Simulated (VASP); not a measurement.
Bulk C (diamond), without vacuum, strained like a (001) film: uniaxial in-plane strain along a face diagonal of the cubic cell, the in-plane diagonal across it held at its unstrained length, normal axis and ions relaxed with PBEsol. Gaps from mBJ in VASP (PAW), over mesh and path in the film cell's folded zone.

| strain (%) | gap (eV) |
|---|---|
| -1 | 4.886 |
| +1 | 4.750 |

Task: Take the line through the two rows and predict the gap at -2 %.

Result: The slope is -0.068 eV per cent, which gives 4.818 + (-0.068)(-2) = 4.95 eV. The run gave 4.78 eV, -0.17 eV from the line, so the dependence isn't linear over this range; another valley or band may have taken over.

Runs of the series that failed, ran out of time, didn't relax or are held back are left out.

The compound is C in the diamond structure.
